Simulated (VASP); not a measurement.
These are PBE GGA, VASP's PBE PAW potentials (set 64) (plane waves; VASP 6.6.1) values and carry that method's errors.

VASP input:

**KPOINTS**
```
Automatic mesh
0
gamma
  8 8 8
```

**POSCAR**
```
LiCl
1
    0.0385500000     2.5700000000     2.5700000000
    2.5700000000     0.0385500000     2.5700000000
    2.6085500000     2.6085500000     0.0000000000
Li Cl
1 1
Direct
  0.0000000000   0.0000000000   0.0000000000
  0.5000000000   0.5000000000   0.5000000000
```

### INCAR
```
SYSTEM = LiCl
PREC = Accurate
ENCUT = 600
EDIFF = 1E-7
NELM = 100
ALGO = Normal
LREAL = .FALSE.
LASPH = .TRUE.
ISMEAR = 0
SIGMA = 0.05
GGA = PE
LWAVE = .FALSE.
LCHARG = .FALSE.
ISIF = 2
```

POTCAR, in this order: Li_sv Cl (PBE.64 set). Program: vasp_std.

The run wrote:

**OSZICAR**
```
       N       E                     dE             d eps       ncg     rms          rms(c)
DAV:   1     0.468621800892E+02    0.46862E+02   -0.46176E+03  1710   0.113E+03
DAV:   2    -0.525916649008E+01   -0.52121E+02   -0.50097E+02  2295   0.168E+02
DAV:   3    -0.740297621230E+01   -0.21438E+01   -0.21410E+01  2161   0.412E+01
DAV:   4    -0.744840981883E+01   -0.45434E-01   -0.45375E-01  2633   0.588E+00
DAV:   5    -0.744885784605E+01   -0.44803E-03   -0.44801E-03  2181   0.547E-01    0.238E+00
DAV:   6    -0.737801749436E+01    0.70840E-01   -0.17690E-01  1923   0.242E+00    0.171E+00
DAV:   7    -0.737910784362E+01   -0.10903E-02   -0.57612E-02  2460   0.158E+00    0.921E-01
DAV:   8    -0.738334551211E+01   -0.42377E-02   -0.90191E-03  1937   0.824E-01    0.144E-01
DAV:   9    -0.738333244131E+01    0.13071E-04   -0.30122E-04  2216   0.159E-01    0.442E-02
DAV:  10    -0.738341119790E+01   -0.78757E-04   -0.11387E-04  1871   0.970E-02    0.222E-02
DAV:  11    -0.738341286561E+01   -0.16677E-05   -0.59125E-06  2605   0.224E-02    0.461E-03
DAV:  12    -0.738341333811E+01   -0.47249E-06   -0.41709E-07  1902   0.564E-03    0.445E-03
DAV:  13    -0.738341314879E+01    0.18932E-06   -0.18874E-07  1629   0.355E-03    0.353E-04
DAV:  14    -0.738341314671E+01    0.20839E-08   -0.92575E-09   934   0.101E-03
   1 F= -.73834131E+01 E0= -.73834131E+01  d E =-.678192E-13
```

### OUTCAR
```
------------------------ aborting loop because EDIFF is reached ----------------------------------------
  FORCE on cell =-STRESS in cart. coord.  units (eV):
  Direction    XX          YY          ZZ          XY          YZ          ZX
  --------------------------------------------------------------------------------------
  Total        0.0253505      0.0253505      0.0161107     -0.1602166      0.0000000      0.0000000
  in kB        1.1966449      1.1966449      0.7604881     -7.5628669      0.0000000      0.0000000
  external PRESSURE =       1.0512593 kB  Pullay stress =       0.0000000 kB
  volume of cell :       33.94
      direct lattice vectors                 reciprocal lattice vectors
     0.038550000  2.570000000  2.570000000    -0.197515258  0.197515258  0.194552529
     2.570000000  0.038550000  2.570000000     0.197515258 -0.197515258  0.194552529
     2.608550000  2.608550000  0.000000000     0.191677369  0.191677369 -0.194552529
  FREE ENERGIE OF THE ION-ELECTRON SYSTEM (eV)
  ---------------------------------------------------
  free  energy   TOTEN  =        -7.3834131467 eV

  energy  without entropy=       -7.3834131467  energy(sigma->0) =       -7.38341315
```
(Selected blocks of OUTCAR.)

The compound is LiCl in the rock salt structure. This cell was strained or had an atom moved on purpose.
